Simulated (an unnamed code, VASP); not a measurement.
**TaC (TaC strained to the junction's net) in two plane-wave programs**

Wanted: the spread between two codes on one cell, functional and k mesh. The cell is generated by rule, not measured, and may not be a known phase. The structure shown is the end of the unnamed-code relaxation below.

Calculated with the unnamed code; plane waves, with VASP 6.6.1 beside it; PBE.

## 1. Starting point

Symmetry: R-3m, No. 166, trigonal system. Conventional cell: a = 3.097 Å, b = 3.097 Å, c = 7.874 Å, α = 90.00°, β = 90.00°, γ = 120.00°. Ta has 6 C at 2.22 Å nearest. Nearest to C lie 6 Ta at 2.22 Å. Farther neighbours are not listed.

As a file:

```cif
data_structure
_symmetry_space_group_name_H-M 'R-3m:H'
_symmetry_Int_Tables_number 166
_cell_length_a 3.0970
_cell_length_b 3.0970
_cell_length_c 7.8743
_cell_angle_alpha 90.000
_cell_angle_beta 90.000
_cell_angle_gamma 120.000
_cell_volume 65.41
loop_
_atom_site_label
_atom_site_type_symbol
_atom_site_symmetry_multiplicity
_atom_site_Wyckoff_symbol
_atom_site_fract_x
_atom_site_fract_y
_atom_site_fract_z
_atom_site_occupancy
Ta1 Ta 3 a 0.00000 0.00000 0.00000 1
C1 C 3 b 0.33333 0.66667 0.16667 1
```

## 2. The unnamed code: relaxation, PBE

The unnamed code runs on its default PAW (the set named soft_2) files.

This run makes the geometry at which the two programs are then compared.

File input.yaml:

```yaml
crystal:
  lattice:
    - [3.097, 0.0, 0.0]
    - [-1.5485, 2.6820806755, 0.0]
    - [0.0, 0.0, 7.8810501371]
  atoms:
    - { symbol: Ta, position: [0.0, 0.0, 0.0] }
    - { symbol: C, position: [0.3333333333, 0.6666666667, 0.1666666667] }
    - { symbol: Ta, position: [0.6666666667, 0.3333333333, 0.3333333333] }
    - { symbol: C, position: [0.0, 0.0, 0.5] }
    - { symbol: Ta, position: [0.3333333333, 0.6666666667, 0.6666666667] }
    - { symbol: C, position: [0.6666666667, 0.3333333333, 0.8333333333] }
kpoints:
  mp_grid: { grid: [12, 12, 4] }
scf:
  occupations: { method: fermi_dirac, width: 0.1 }
  max_iter: 150
hamiltonian:
  xc: pbe
relax:
  f_tol: 0.01
  max_steps: 40
  cell: { fix: [a, b, angles] }
```

Command:

```console
$ dft run input.yaml --threads 4 --pin off --max-ram 10240MiB --backend cpu --events-out ev --progress --plain --runs-dir out
```

Numbers of over 12 decimals in the logs are rounded to 6 here.

The program printed:

```text
Engine: dft, aarch64-unknown-linux-gnu
Pseudopotentials: kind: paw
Pseudopotential: Ta, paw, valence charge 13, recommended cutoff 420 eV (normal), Ta.paw
Pseudopotential: C, paw, valence charge 4, recommended cutoff 420 eV (normal), C.paw
Functional definition: PBE
  parameter kappa = 0.804
  parameter beta = 0.066725
  exchange = pbe_x(kappa = kappa, mu = beta*pi^2/3)
  correlation = pbe_c(beta = beta)
Crystal: 6 atoms, lattice volume = 65.463 Å³
Basis set: ecut = 420 eV, 1263 PW (Γ), exchange–correlation on 48×48×108 points (8 copies of the dense FFT grid, shifted against one another)
Bands: 32, of which v1, the nominal top of the filled ones, is band 26 counted from 1 (25 counted from 0)
Symmetry: 36 space group operations
Space group: R-3m (ITA 166), of the structure as read, at distance tolerance 4.0e-5 Å
k-points: 69 of 576
Non-local potential: Ta, projectors of the file, l = 0: 3, l = 1: 2, l = 2: 2, l = 3: 1
Non-local potential: C, projectors of the file, l = 0: 2, l = 1: 2, l = 2: 1
PAW form: soft (Blöchl's): semilocal exchange-correlation on the pseudo side does not see the compensation charge
PAW one-centre angular grid: Ta, 590 points (default); XC on 64 Gauss nodes
PAW one-centre angular grid: C, 110 points (default); XC on 64 Gauss nodes
Initial density: superposition of atomic densities (neutral atoms: chi_scale 0, normalization atom), corrected by the library's trained network
Initial wavefunctions: pseudopotential atomic-orbital guess
Functional: x = pbe(κ = 0.804, μ = 0.219515), c = pbe(β = 0.066725)
SCF iter   1: F=—  HF=-30553.066335 eV  |F-HF|=—  |Δ(HF+E_count)|=         —  Δρ=1.98e-3  dr2=1.59e-3  ethr=1.77e-3  ⟨swp⟩=5.3  Hψ=8981  notcnv=0
preconditioner: auto → Kerker (q_TF=auto, 2.617 Å⁻¹)  [metal: Δε(μ)=0.012 eV  Ē_g=8.496 eV  σ=0.100 eV  W_gap=0.03  n_scr=24 (ndim 8)  ℏωp=23.8 eV  f_vac=0.000  D(μ)=1.83/eV (n_scr^D=4)]
SCF iter   2: F=—  HF=-30553.066100 eV  |F-HF|=—  |Δ(HF+E_count)|=   2.35e-4  Δρ=1.10e-3  dr2=3.53e-4  ethr=3.12e-6  ⟨swp⟩=2.0  Hψ=4497  notcnv=0
SCF iter   3: F=—  HF=-30553.066370 eV  |F-HF|=—  |Δ(HF+E_count)|=   2.70e-4  Δρ=2.61e-4  dr2=2.15e-5  ethr=6.92e-7  ⟨swp⟩=2.0  Hψ=3086  notcnv=0
SCF iter   4: F=—  HF=-30553.066419 eV  |F-HF|=—  |Δ(HF+E_count)|=   4.94e-5  Δρ=5.41e-5  dr2=1.86e-6  ethr=4.22e-8  ⟨swp⟩=2.0  Hψ=2958  notcnv=0
iter 5 did not close the SCF: its close was put off for the readings that it lacked (scf_convergence_deferred on its scf_iter line)
SCF iter   5: F=-30553.066419 eV  HF=-30553.066419 eV  |F-HF|=2.98e-8  |Δ(HF+E_count)|=   5.41e-8  Δρ=1.58e-5  dr2=9.97e-8  ethr=3.66e-9  ⟨swp⟩=2.0  Hψ=3126  notcnv=0
SCF iter   6: F=-30553.066419 eV  HF=-30553.066419 eV  |F-HF|=5.75e-10  |Δ(HF+E_count)|=   1.79e-9  Δρ=2.36e-6  dr2=2.33e-9  ethr=1.95e-10  ⟨swp⟩=2.9  Hψ=7526  notcnv=0
SCF 1 converged in 6 iterations: F = -30553.066419 eV  dr2 = 2.33e-9
  greatest PAW one-centre occupation: 0.999 electrons in one spin orbital (limit 2), on the Ta atom at site 4 (counted from 0), in its partial waves of l = 0
relax step   1: F+E_penalty+E_count = -30553.06641936 eV  Δ(F+E_penalty+E_count) = +0.000e0 eV  max|allowed force component| = 1.011e-26 eV/Å  Δτ_max = 0.0000 Å  P = +9.322 GPa  Ω = 65.463 Å³  fix = [a, b, alpha, beta, gamma]  reactions: a +14.243, b +14.243 GPa  (6 SCF iters, dr2 threshold 1.00e-7 eV, accepted)
[...]
relax step   2: F+E_penalty+E_count = -30553.06664083 eV  Δ(F+E_penalty+E_count) = -2.215e-4 eV  max|allowed force component| = 2.094e-26 eV/Å  Δτ_max = 0.0000 Å  P = +9.923 GPa  Ω = 65.354 Å³  energy of the carried Pulay correction = +2.106e-4 eV  fix = [a, b, alpha, beta, gamma]  reactions: a +14.639, b +14.639 GPa  (4 SCF iters, dr2 threshold 6.00e-7 eV, accepted)
[...]
relax step   3: F+E_penalty+E_count = -30553.06661938 eV  Δ(F+E_penalty+E_count) = +2.145e-5 eV  max|allowed force component| = 4.832e-27 eV/Å  Δτ_max = 0.0000 Å  P = +9.631 GPa  Ω = 65.407 Å³  energy of the carried Pulay correction = +1.085e-4 eV  fix = [a, b, alpha, beta, gamma]  reactions: a +14.447, b +14.447 GPa  (3 SCF iters, dr2 threshold 6.00e-7 eV, accepted)
[...]
relax step   4: F+E_penalty+E_count = -30553.06650755 eV  Δ(F+E_penalty+E_count) = +1.118e-4 eV  max|allowed force component| = 4.967e-28 eV/Å  Δτ_max = 0.0000 Å  P = +9.629 GPa  Ω = 65.407 Å³  fix = [a, b, alpha, beta, gamma]  reactions: a +14.445, b +14.445 GPa  stress off target by 5.01e-3 GPa on what of the cell is left free  SCF on the basis re-selected at this cell (its energy is not comparable with the rows above)  (4 SCF iters)
basis re-selected at this cell: Δ(F+E_penalty+E_count) = +1.118e-4 eV, ΔP = -0.003 GPa vs the last step (what re-selecting the basis moved, of the pressure what is left beyond the Pulay correction that the steps carried, after the strain that the cell walked since its last selection, with what the two solves' SCF thresholds leave and, on support functions, any second-order correction that the steps lacked; it is no m [...]
SCF converged after 4 iterations
Free energy (F): -30553.066508 eV
Harris-Foulkes:  -30553.066508 eV  (|F-HF|=0.00e0)
Internal energy: -30553.006641 eV  (E = F + TS)
E sigma→0 (E₀):  -30553.036574 eV
Entropy (-TS):   -0.059866 eV (-9.978 meV/atom)
Fermi energy:    20.313219 eV
--- Per-component energies (eV) ---
  E_band       = -177.784605
  E_kinetic    = 1375.025450
  E_local      = -1632.154802  (includes V_loc(G=0)·N_el)
  E_nonlocal   = 123.800623
  E_hartree    = 557.599225
  E_xc         = -805.678192
  E_vxc        = -799.045789  (∫ρ·V_xc dr)
  E_paw        = -25488.349362  (= ΣΔE_a)
  E_vpaw       = -360.609137  (= ΣTr[D̂ρ^β])
  E_aug_tail   = 0.000518  (compensation charges beyond the density's cutoff)
  E_ewald      = -4683.250102
  E_smearing   = -0.059866  (= −TS)
  E_closure    = -0.000000  (closes the sum)
  Σ components = -30553.066508   (vs F -30553.066508, Δ=0.00e0)
--- Forces (eV/Å), atoms counted from 1 ---
  atom   1  Ta     0.00000000     0.00000000     0.00000000
  atom   2  C      0.00000000     0.00000000     0.00000000
  atom   3  Ta     0.00000000    -0.00000000     0.00000000
  atom   4  C      0.00000000     0.00000000     0.00000000
  atom   5  Ta     0.00000000     0.00000000     0.00000000
  atom   6  C      0.00000000     0.00000000    -0.00000000
  max |Σ_I F_I| component: 2.98e-27 eV/Å
--- Stress (GPa, compression-positive) ---
       14.445397       0.000000       0.000000
        0.000000      14.445397      -0.000000
        0.000000       0.000000      -0.005007
  P = ⅓ Tr σ = 9.6286 GPa (96.286 kbar)
--- Relaxed structure (3 steps of the walk, 3 accepted, 1 SCFs on fresh bases) ---
  F+E_penalty+E_count = -30553.06650755 eV   max|allowed force component| = 4.967e-28 eV/Å   (the final SCF, on the basis selected at the relaxed cell)
  cell:  # Å, volume = 65.4070 Å³
    - [3.097000, 0, 0]
    - [-1.548500, 2.682081, 0]
    - [0, 0, 7.874284]
  atoms:
    - { symbol: Ta, position: [0, 0, 0] }
    - { symbol: C, position: [0.333333, 0.666667, 0.166667] }
    - { symbol: Ta, position: [0.666667, 0.333333, 0.333333] }
    - { symbol: C, position: [0, 0, 0.500000] }
    - { symbol: Ta, position: [0.333333, 0.666667, 0.666667] }
    - { symbol: C, position: [0.666667, 0.333333, 0.833333] }
```

Wall time 6.2 s (4 threads of Arm Neoverse V1, shared host); peak memory 0.44 GiB.

The column dr2 measures how far the density is from self-consistency, as an energy; F and HF (Harris–Foulkes) agree once it is small.

## 3. VASP: single point, PBE

The same cell, functional, mesh and smearing now go to VASP, with its own data sets.

Lines of VASP's logs that name or quote its potential files are left out.

File INCAR:

```
SYSTEM = TaC
PREC = Accurate
ENCUT = 600
EDIFF = 1E-06
NELM = 120
ISMEAR = -1
SIGMA = 0.1
LREAL = .FALSE.
ALGO = Normal
GGA = PE
NBANDS = 28
LASPH = .TRUE.
LORBIT = 11
LWAVE = .FALSE.
LCHARG = .FALSE.
ISIF = 2
GGA_COMPAT = .FALSE.
KPAR = 2
```

File POSCAR:

```
TaC
1.0
    3.0970000000      0.0000000000      0.0000000000
   -1.5485000000      2.6820806755      0.0000000000
    0.0000000000      0.0000000000      7.8742838558
Ta C
3 3
Direct
    0.0000000000      0.0000000000      0.0000000000
    0.6666666667      0.3333333333      0.3333333333
    0.3333333333      0.6666666667      0.6666666667
    0.3333333333      0.6666666667      0.1666666667
    0.0000000000      0.0000000000      0.5000000000
    0.6666666667      0.3333333333      0.8333333333
```

File KPOINTS:

```
Automatic mesh
0
Gamma
12 12 4
0 0 0
```

The projector-augmented-wave data sets are Ta_pv and C (PBE family, release 64).

Command:

```console
$ mpirun -np 2 vasp_std
```

The program printed:

```text
[banner, memory and clock lines left out]
running    2 mpi-ranks, on    1 nodes
 distrk:  each k-point on    1 cores,    2 groups
 distr:  one band on    1 cores,    1 groups

 POSCAR found type information on POSCAR TaC
 POSCAR found :  2 types and       6 ions
 LDA part: xc-table for (Slater+PW92), standard interpolation
 POSCAR, INCAR and KPOINTS ok, starting setup
 FFT: planning ... GRIDC
 FFT: planning ... GRID_SOFT
 FFT: planning ... GRID
 WAVECAR not read
 entering main loop
       N       E                     dE             d eps       ncg     rms          rms(c)
DAV:   1     0.414840627179E+03    0.41484E+03   -0.26648E+04  3864   0.184E+03
DAV:   2    -0.535840641770E+02   -0.46842E+03   -0.45823E+03  4460   0.493E+02
DAV:   3    -0.764668090472E+02   -0.22883E+02   -0.22465E+02  4940   0.960E+01
DAV:   4    -0.769277261052E+02   -0.46092E+00   -0.45438E+00  5004   0.124E+01
DAV:   5    -0.769348408960E+02   -0.71148E-02   -0.70647E-02  4944   0.135E+00    0.437E+01
DAV:   6    -0.666707694213E+02    0.10264E+02   -0.59044E+01  4580   0.378E+01    0.178E+01
DAV:   7    -0.665538370484E+02    0.11693E+00   -0.17570E+00  4624   0.739E+00    0.811E+00
DAV:   8    -0.665149111890E+02    0.38926E-01   -0.11883E-01  4588   0.212E+00    0.583E-01
DAV:   9    -0.665118316430E+02    0.30795E-02   -0.33221E-02  5076   0.753E-01    0.213E-01
DAV:  10    -0.665114342298E+02    0.39741E-03   -0.64108E-03  4856   0.500E-01    0.764E-02
DAV:  11    -0.665113528245E+02    0.81405E-04   -0.27136E-04  5000   0.108E-01    0.262E-02
DAV:  12    -0.665113398486E+02    0.12976E-04   -0.11071E-04  5004   0.588E-02    0.113E-02
DAV:  13    -0.665113387517E+02    0.10969E-05   -0.48788E-06  4196   0.137E-02    0.251E-03
DAV:  14    -0.665113386558E+02    0.95881E-07   -0.21601E-07  2672   0.368E-03
   1 F= -.66511339E+02 E0= -.66481366E+02  d E =-.599453E-01
```

From OUTCAR (step 3):

```text
ion  position               nearest neighbor table
   1  0.000  0.000  0.000-   4 2.22   6 2.22   4 2.22   6 2.22   6 2.22   4 2.22   2 3.18   3 3.18
                             3 3.18   2 3.18   3 3.18   2 3.18
   2  0.667  0.333  0.333-   4 2.22   4 2.22   4 2.22   5 2.22   5 2.22   5 2.22   1 3.18   1 3.18
                             1 3.18   3 3.18   3 3.18   3 3.18
   3  0.333  0.667  0.667-   6 2.22   6 2.22   6 2.22   5 2.22   5 2.22   5 2.22   1 3.18   1 3.18
                             1 3.18   2 3.18   2 3.18   2 3.18
   4  0.333  0.667  0.167-   2 2.22   2 2.22   2 2.22   1 2.22   1 2.22   1 2.22
   5  0.000  0.000  0.500-   2 2.22   3 2.22   3 2.22   2 2.22   2 2.22   3 2.22
   6  0.667  0.333  0.833-   3 2.22   3 2.22   3 2.22   1 2.22   1 2.22   1 2.22

  LATTYP: Found a hexagonal cell.
 ALAT       =     3.0970000000
 C/A-ratio  =     2.5425521007

 Subroutine GETGRP returns: Found 12 space group operations
 (whereof 12 operations were pure point group operations)

The static configuration has the point symmetry D_3d.

 Found     69 irreducible k-points:

   k-points           NKPTS =     69   k-points in BZ     NKDIM =     69   number of bands    NBANDS=     28

   dimension x,y,z NGX =    28 NGY =   28 NGZ =   64
   dimension x,y,z NGXF=    56 NGYF=   56 NGZF=  128

   ENCUT  =  600.0 eV  44.10 Ry    6.64 a.u.   6.19  6.19 15.73*2*pi/ulx,y,z

   NELECT =      45.0000    total number of electrons

 k-points in reciprocal lattice and weights: Automatic mesh
   0.00000000  0.00000000  0.00000000       0.002
   0.08333333  0.00000000  0.00000000       0.010
   0.16666667  0.00000000  0.00000000       0.010
   0.25000000  0.00000000  0.00000000       0.010
   0.33333333  0.00000000  0.00000000       0.010
   0.41666667  0.00000000  0.00000000       0.010
   0.50000000  0.00000000  0.00000000       0.005
   0.08333333  0.08333333  0.00000000       0.010
   0.16666667  0.08333333  0.00000000       0.021
[...]
0.33333333  0.25000000  0.50000000       0.021
   0.33333333  0.33333333  0.50000000       0.003

 average (electrostatic) potential at core
       1 -35.0683       2 -35.0683       3 -35.0683       4 -46.5477       5 -46.5478
       6 -46.5477

 E-fermi :   8.5263

 k-point     1 :       0.0000    0.0000    0.0000
  band No.  band energies     occupation
    ...
     20       7.3509      1.99998
     21       7.3509      1.99998
     22       7.8534      1.99761
     23       8.1585      1.95073
     24       8.1585      1.95073
     25       9.2333      0.00170
     26       9.2333      0.00170
     27       9.9823      0.00000
     28       9.9823      0.00000

 k-point     2 :       0.0833    0.0000    0.0000
  band No.  band energies     occupation
    ...
     20       6.5780      2.00000
     21       6.9070      2.00000
     22       7.0939      2.00000
     23       8.0935      1.97397
     24       8.5679      0.79508
     25       9.0183      0.01450
     26       9.5376      0.00008
     27      10.0849      0.00000
     28      10.0979      0.00000

 k-point     3 :       0.1667    0.0000    0.0000
  band No.  band energies     occupation
    ...
     20       5.4625      2.00000
     21       6.0002      2.00000
     22       7.2726      1.99999
     23       8.0242      1.98689
     24       8.6072      0.61622
     25       9.1757      0.00302
     26       9.4254      0.00025
     27      10.7767      0.00000
     28      11.1913      0.00000

  Total        6.1684173      6.1684173      0.2830978      0.0000000     -0.0000000      0.0000000
  in kB      151.0985233    151.0985233      6.9346259      0.0000000     -0.0000000      0.0000000
  external PRESSURE =     103.0438908 kB  Pullay stress =       0.0000000 kB

  energy-cutoff  :      600.00
  volume of cell :       65.41
      direct lattice vectors                 reciprocal lattice vectors
     3.097000000  0.000000000  0.000000000     0.322893122  0.186422431  0.000000000
    -1.548500000  2.682080675  0.000000000     0.000000000  0.372844862  0.000000000
     0.000000000  0.000000000  7.874283856     0.000000000  0.000000000  0.126995676

 POSITION                                       TOTAL-FORCE (eV/Angst)
 -----------------------------------------------------------------------------------
      0.00000      0.00000      0.00000        -0.000000      0.000000      0.000000
      1.54850      0.89403      2.62476        -0.000000      0.000000      0.000000
     -0.00000      1.78805      5.24952         0.000000     -0.000000     -0.000000
     -0.00000      1.78805      1.31238         0.000000      0.000000     -0.000000
      0.00000      0.00000      3.93714        -0.000000      0.000000      0.000000
      1.54850      0.89403      6.56190         0.000000      0.000000      0.000000
 -----------------------------------------------------------------------------------
    total drift:                               -0.000000      0.000000      0.000000

  FREE ENERGIE OF THE ION-ELECTRON SYSTEM (eV)
  ---------------------------------------------------
  free  energy   TOTEN  =       -66.5113386558 eV

  energy  without entropy=      -66.4513933699  energy(sigma->0) =      -66.48136601

 total charge
# of ion       s       p       d       tot
------------------------------------------
    1        0.306   6.281   2.408   8.996
    2        0.306   6.281   2.408   8.996
    3        0.306   6.281   2.408   8.996
    4        0.866   1.596   0.000   2.462
    5        0.866   1.596   0.000   2.462
    6        0.866   1.596   0.000   2.462
--------------------------------------------------
tot          3.517  23.632   7.225  34.375

[... 3 further parts left out ...]
```

The run ends at a pressure of 10.30 GPa.

## 4. Comparison

Known differences besides the potentials themselves: the data sets hold 51 valence electrons in the unnamed code (on its default PAW (the set named soft_2) files) and 45 in VASP; the cutoff is 420 eV in the unnamed code and 600 eV in VASP; the unnamed code's pressure holds a Pulay correction, VASP's none. Total energies have different zeros and are not compared.

Compared:

| quantity | unnamed code | VASP | difference |
| --- | --- | --- | --- |
| pressure (GPa) | 9.63 | 10.30 | -0.68 |

## 5. What came out

```json
{"difference in pressure (single point, PBE)": "-0.68 GPa"}
```

The difference in pressure is -0.68 GPa (single point, PBE), within the 1 GPa picked in this series as the mark of a large difference. The data sets hold unlike numbers of valence electrons (51 in the unnamed code and 45 in VASP), so part of the differences may come from the potentials. How closely two codes agree says nothing of how well the functional describes the real material.

[Lines on the potential files, build, host, timing and source positions are cut from VASP's logs without a mark.]

[Logs are printed without paths, hosts, clocks, repeated set-up lines and the standing remarks that a program may print on its own settings, such as how far it seeks lower states.]

[Hosts, paths, dates, database ids (printed as entryN), source tags and the programs' standing remarks are cut or masked in the printed files.]

[VASP runs that did not converge can be left out without a line of their own.]
